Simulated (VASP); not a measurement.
# SrPt5 (P1) in VASP: further runs

Runs on SrPt5. Level: PBE. Tasks: single point, molecular dynamics.

Program: VASP 6.6.1. These are calculated values, not measurements. Logs are shortened: lines on timing, memory, paths and dates and some standing lists are left out, and cuts for length are marked.

### 1 The cell of the first run

The typed cell holds 6 atoms: a = 5.500 Å, b = 5.558 Å, c = 4.384 Å, α = 86.09°, β = 94.67°, γ = 120.79°.

### 2 Single point, PBE

The input, INCAR:

```
ALGO = Normal
EDIFF = 1E-6
ENCUT = 520
GGA = PE
ISIF = 2
ISMEAR = 1
LASPH = True
LCHARG = False
LREAL = False
LWAVE = False
NBANDS = 39
NELM = 100
PREC = Accurate
SIGMA = 0.15
```

The input, KPOINTS:

```
k-points
0
Gamma
  3 3 3
```

The input, POSCAR:

```
SrPt5
1.0
    5.4954860000     -0.0527360000     -0.2220510000
   -2.7934140000      4.8008950000      0.1869410000
   -0.1795500000      0.0708820000      4.3801940000
Pt Sr
5 1
Direct
    0.4836286442      0.9959667303      0.5126540531
    0.4975242731      0.4756532841      0.5666172918
    0.0205439156      0.5274096447      0.4970666392
    0.3583974756      0.6657068733      0.9832771355
    0.6778793397      0.3932293762      0.9996712685
    0.9800666526      0.9781076965      0.9450840190
```

Potentials or basis: VASP PAW PBE potentials, release 64 (Pt, Sr_sv).

Run with:

```console
cat potpaw_PBE.64/Pt/POTCAR potpaw_PBE.64/Sr_sv/POTCAR > POTCAR
mpirun -np 1 vasp_std > vasp.out
```

OUTCAR:

```text
EDIFF = 1E-6
   ENCUT = 520
   GGA = PE
   ISIF = 2
   ISMEAR = 1
   LASPH = True
   LREAL = False
   NELM = 100
   PREC = Accurate

 ion  position               nearest neighbor table
   1  0.484  0.996  0.513-   3 2.55   4 2.55   2 2.65   4 2.87   5 2.89   5 2.90   3 2.92   2 2.92
                             6 3.24   6 3.44   6 3.54   6 3.88
   2  0.498  0.476  0.567-   5 2.20   4 2.52   1 2.65   3 2.77   3 2.78   4 2.90   5 2.90   1 2.92
                             6 3.15   6 3.25   6 3.85   6 3.86
   3  0.021  0.527  0.497-   1 2.55   4 2.59   5 2.64   2 2.77   2 2.78   5 2.82   4 2.85   1 2.92
                             6 3.39   6 3.43   6 3.44   6 3.93
   4  0.358  0.666  0.983-   2 2.52   1 2.55   3 2.59   5 2.84   3 2.85   1 2.87   2 2.90   6 2.95
                             5 3.25   6 3.29   6 3.31   5 3.49
   5  0.678  0.393  1.000-   2 2.20   3 2.64   6 2.80   3 2.82   4 2.84   1 2.89   2 2.90   1 2.90
                             4 3.25   6 3.31   4 3.49   6 3.49
   6  0.980  0.978  0.945-   5 2.80   4 2.95   2 3.15   1 3.24   2 3.25   4 3.29   5 3.31   4 3.31
                             3 3.39   3 3.43   1 3.44   3 3.44   5 3.49   1 3.54   2 3.85   2 3.86

  LATTYP: Found a triclinic cell.
 ALAT       =     9.4505600941
 B/A-ratio  =     0.5780907145
 C/A-ratio  =     0.4639349848
 COS(alpha) =     0.0126239241
 COS(beta)  =     0.0546745553
 COS(gamma) =     0.8609939615

  Lattice vectors:

 A1 = (  -8.1975580000,  -4.6954230000,   0.2571610000)
 A2 = (  -2.7020720000,  -4.7481590000,   0.0351100000)
 A3 = (  -0.1795500000,   0.0708820000,   4.3801940000)

Analysis of symmetry for initial positions (statically):
=====================================================================
 Subroutine PRICEL returns:
 Original cell was already a primitive cell.

 Routine SETGRP: Setting up the symmetry group for a
 triclinic supercell.

 Subroutine GETGRP returns: Found  1 space group operations
 (whereof  1 operations were pure point group operations)
 out of a pool of  2 trial point group operations.

The static configuration has the point symmetry C_1 .

Analysis of symmetry for dynamics (positions and initial velocities):
=====================================================================
 Subroutine PRICEL returns:
 Original cell was already a primitive cell.

 Routine SETGRP: Setting up the symmetry group for a
 triclinic supercell.

 Subroutine GETGRP returns: Found  1 space group operations
[... 102 lines left out ...]
   EDIFFG = 0.1E-04   stopping-criterion for IOM
   NSW    =      0    number of steps for IOM
   IBRION =     -1    ionic relax: 0-MD 1-quasi-New 2-CG
   NFREE  =      0    steps in history (QN), initial steepest desc. (CG)
   ISIF   =      2    stress and relaxation
   ISYM   =      2    0-nonsym 1-usesym 2-fastsym
   POTIM  = 0.5000    time-step for ionic-motion
   TEBEG  =    0.0;   TEEND  =   0.0 temperature during run
   PSTRESS=    0.0 pullay stress
   NELECT =      60.0000    total number of electrons
   NUPDOWN=      -1.0000    fix difference up-down
   EMIN   =  10.00;   EMAX   =-10.00  energy-range for DOS
   EFERMI =   0.00;   METHOD = LEGACY
   ISMEAR =     1;   SIGMA  =   0.15  broadening in eV -4-tet -1-fermi 0-gaus
   EFERMI_NEDOS =   21; number of points for ismear=-14 and -15
   IALGO  =     38    algorithm
   IMIX   =      4    mixing-type and parameters
     AMIX     =   0.40;   BMIX     =  1.00
     AMIX_MAG =   1.60;   BMIX_MAG =  1.00
  volume/ion in A,a.u.               =      19.12       129.01
  Fermi-wavevector in a.u.,A,eV,Ry     =   1.319079  2.492698 23.673717  1.739969
  Thomas-Fermi vector in A             =   2.449003
   LORBIT       =      0    0 simple, 1 ext, 2 COOP (PROOUT), +10 PAW based schemes
   GGA     = PE    functional components
   LHFCALC =     F    Hartree Fock is set to
   AEXX    =    0.0000 exact exchange contribution
   IVDW    =     0    specifies the selected vdW correction
   LEPSILON=     F    determine dielectric tensor
   LRPA    =     F    only Hartree local field effects (RPA)
 non-spin polarized calculation
 Methfessel and Paxton  Order N= 1 SIGMA  =   0.15
  energy-cutoff  :      520.00
  volume of cell :      114.70
 maximum number of plane-waves:      3098
 NGX is ok and might be reduce to    42
   NGX = 21   NGY = 21   NGZ = 17

 number of electron      60.0000002 magnetization

 Free energy of the ion-electron system (eV)
  ---------------------------------------------------
  ext. energy  EPLUGINS =         0.00000000
  ---------------------------------------------------
  free energy    TOTEN  =       -32.95595261 eV

  energy without entropy =      -32.95408675  energy(sigma->0) =      -32.95533066

 E-fermi :   7.6062     XC(G=0): -11.7430

 val. band max:        7.5787767922   @ k =   0.3333   0.3333   0.3333
 cond. band min:       7.6087464399   @ k =  -0.3333  -0.3333   0.3333
 fundamental gap:      0.0299696476
 Fermi energy:         7.6062027947

 k-point     1 :       0.0000    0.0000    0.0000
  band No.  band energies     occupation
      1     -26.7020      2.00000
      2      -8.9228      2.00000
      3      -8.8054      2.00000
      4      -8.7858      2.00000
      5      -1.2547      2.00000
      6       1.0342      2.00000
[... 577 lines left out ...]
     38      13.4879      0.00000
     39      13.8710      0.00000

------------------------ aborting loop because EDIFF is reached ----------------------------------------

  FORCE on cell =-STRESS in cart. coord.  units (eV):
  Direction    XX          YY          ZZ          XY          YZ          ZX
  --------------------------------------------------------------------------------------
  -------------------------------------------------------------------------------------
  Total        7.4345878      5.9216545     13.4199904      0.2686115     -2.4368937      9.3813617
  in kB      103.8494103     82.7161295    187.4560001      3.7520770    -34.0395426    131.0427569
  external PRESSURE =     124.6738466 kB  Pullay stress =       0.0000000 kB

 VOLUME and BASIS-vectors are now :
 -----------------------------------------------------------------------------
  energy-cutoff  :      520.00
  volume of cell :      114.70
      direct lattice vectors                 reciprocal lattice vectors
     5.495486000 -0.052736000 -0.222051000     0.183222315  0.106382993  0.005788996
    -2.793414000  4.800895000  0.186941000     0.001876674  0.209515468 -0.003313533
    -0.179550000  0.070882000  4.380194000     0.009208238 -0.003548834  0.228735277

 POSITION                                       TOTAL-FORCE (eV/Angst)
 -----------------------------------------------------------------------------------
     -0.21642      4.79237      2.32432         1.332613      1.673508     -1.364727
      1.30370      2.29749      2.46034        -4.064614      1.933484     -9.167635
     -1.44962      2.56619      2.27128        -0.951534     -1.823798     -0.349562
     -0.06657      3.24679      4.35181        -1.127121     -0.123353      3.337019
      2.44733      1.92296      4.30174         4.201740     -3.486436      7.070531
      2.48399      4.71110      4.10488         0.608916      1.826595      0.474374
 -----------------------------------------------------------------------------------
    total drift:                               -0.000003     -0.000016     -0.000183

  FREE ENERGIE OF THE ION-ELECTRON SYSTEM (eV)
  ---------------------------------------------------
  free  energy   TOTEN  =       -32.9559526107 eV

  energy  without entropy=      -32.9540867506  energy(sigma->0) =      -32.95533066
```

Run time: 47 s. Hardware: 1 thread of Intel Xeon 6975P-C (Granite Rapids), shared host; peak memory 0.25 GiB.

Results:

```
Free energy            : -32.9560 eV
Pressure               : 12.5 GPa
Largest force          : 10.213 eV/Å
Band gap on the k mesh : zero (band 30 reaches 8.23 eV, above the bottom of band 31 at 7.55 eV)
```

Forces on the atoms (eV/Å):
```
Pt   1.333  1.674 -1.365
Pt  -4.065  1.933 -9.168
Pt  -0.952 -1.824 -0.350
Pt  -1.127 -0.123  3.337
Pt   4.202 -3.486  7.071
Sr   0.609  1.827  0.474
```

Caveat: the k points lie up to 0.48 Å⁻¹ apart; spin-orbit coupling is left out, which moves the levels of the heavy elements; forces of over 1 eV/Å act on the atoms, so gaps and moduli don't describe the material at rest.

### 3 Single point, PBE

The input, INCAR:

```
PREC = Accurate ; ENCUT = 520
EDIFF = 1E-7 ; ISMEAR = 1
SIGMA = 0.15 ; LREAL = False
LASPH = True ; NELM = 100
ALGO = Normal ; ISIF = 2
LWAVE = False ; LCHARG = False
GGA = PE ; NBANDS = 39
```

The input, KPOINTS:

```
regular mesh
0
Gamma
  3 3 3
```

The input, POSCAR:

```
SrPt5
1.0
    5.4954860000     -0.0527360000     -0.2220510000
   -2.7934140000      4.8008950000      0.1869410000
   -0.1795500000      0.0708820000      4.3801940000
Pt Sr
5 1
Direct
    0.4830868269      0.9939284657      0.5106778220
    0.4942932834      0.4779877952      0.5579672502
    0.0196655657      0.5278008887      0.4993007462
    0.3599914467      0.6665812560      0.9837178660
    0.6790493191      0.3902129932      1.0082071190
    0.9842687387      0.9813464323      0.9437828494
```

Potentials or basis: VASP PAW PBE potentials, release 64 (Pt, Sr_sv).

Run with:

```console
cat potpaw_PBE.64/Pt/POTCAR potpaw_PBE.64/Sr_sv/POTCAR > POTCAR
mpirun -np 1 vasp_std > vasp.out
```

It took 44 s on 1 thread of Intel Xeon 6975P-C (Granite Rapids), shared host; peak memory 0.25 GiB.

The run converged. Its results:

```
Free energy            : -33.6664 eV
Pressure               : 9.4 GPa
Largest force          : 7.388 eV/Å
Band gap on the k mesh : zero (band 30 reaches 8.27 eV, above the bottom of band 31 at 7.50 eV)
```

Forces on the atoms (eV/Å):
```
Pt   1.249  1.899 -1.156
Pt  -2.489  1.398 -6.815
Pt  -1.026 -1.876 -0.162
Pt  -1.040 -0.127  3.173
Pt   2.772 -2.878  4.525
Sr   0.534  1.584  0.434
```

Stress tensor (GPa, compression positive):
```
 7.71  1.37 10.26
 1.37  6.78 -2.72
10.26 -2.72 13.82
```

Levels at points of the mesh, in eV from the Fermi level:
```csv
k point,band 26,band 27,band 28,band 29,band 30,band 31,band 32,band 33,band 34,band 35
"(0.00, 0.00, 0.00)",-1.00,-0.61,0.41,0.58,0.72,0.79,1.48,2.54,2.77,3.13
```

Caveat: the k points lie up to 0.48 Å⁻¹ apart; spin-orbit coupling is left out, which moves the levels of the heavy elements; forces of over 1 eV/Å act on the atoms, so gaps and moduli don't describe the material at rest.

### 4 Single point, PBE

The input, INCAR:

```
SYSTEM = SrPt5
ALGO = Normal ; EDIFF = 1E-6
ENCUT = 520 ; GGA = PE
ISIF = 2 ; ISMEAR = 1
LASPH = .True. ; LCHARG = .True.
LELF = .True. ; LREAL = .False.
LVHAR = .True. ; LWAVE = .False.
NBANDS = 39 ; NELM = 100
PREC = Accurate ; SIGMA = 0.15
```

The input, KPOINTS:

```
k-points
0
Gamma
  3 3 3
  0 0 0
```

The input, POSCAR:

```
SrPt5
1.0
    5.4954860000     -0.0527360000     -0.2220510000
   -2.7934140000      4.8008950000      0.1869410000
   -0.1795500000      0.0708820000      4.3801940000
Pt Sr
5 1
Direct
    0.4834410468      0.9929635684      0.5084776988
    0.4908094025      0.4806068101      0.5474096812
    0.0181622367      0.5273779393      0.5011383933
    0.3610130164      0.6672556423      0.9854844019
    0.6805347675      0.3864354505      1.0176724584
    0.9890020107      0.9855145842      0.9430880924
```

Run with:

```console
cat potpaw_PBE.64/Pt/POTCAR potpaw_PBE.64/Sr_sv/POTCAR > POTCAR
mpirun -np 1 vasp_std > vasp.out
```

Wall time 41 s (1 thread of Intel Xeon 6975P-C (Granite Rapids), shared host); peak memory 0.26 GiB.

The run converged. Its results:

```yaml
Free_energy: -34.2662 eV
Pressure: 6.7 GPa
Largest_force: 4.856 eV/Å
Band_gap_on_the_k_mesh: zero (band 30 reaches 8.29 eV, above the bottom of band 31 at 7.41 eV)
```

Forces in eV/Å, atoms in the order of the input:
```
Pt   1.109  1.940 -0.884
Pt  -1.199  0.955 -4.607
Pt  -1.005 -1.786  0.118
Pt  -0.915 -0.107  2.753
Pt   1.565 -2.305  2.235
Sr   0.446  1.303  0.386
```

Stress tensor (GPa, compression positive):
```
 5.24  2.11  8.09
 2.11  5.18 -2.14
 8.09 -2.14  9.69
```

Levels at points of the mesh, in eV from the Fermi level:
```csv
k point,band 28,band 29,band 30,band 31,band 32,band 33
"(0.00, 0.00, 0.00)",0.49,0.65,0.79,0.84,1.57,2.64
```

Caveat: the k points lie up to 0.48 Å⁻¹ apart; spin-orbit coupling is left out, which moves the levels of the heavy elements; forces of over 1 eV/Å act on the atoms, so gaps and moduli don't describe the material at rest.

(Continued in part 2 of 2.)
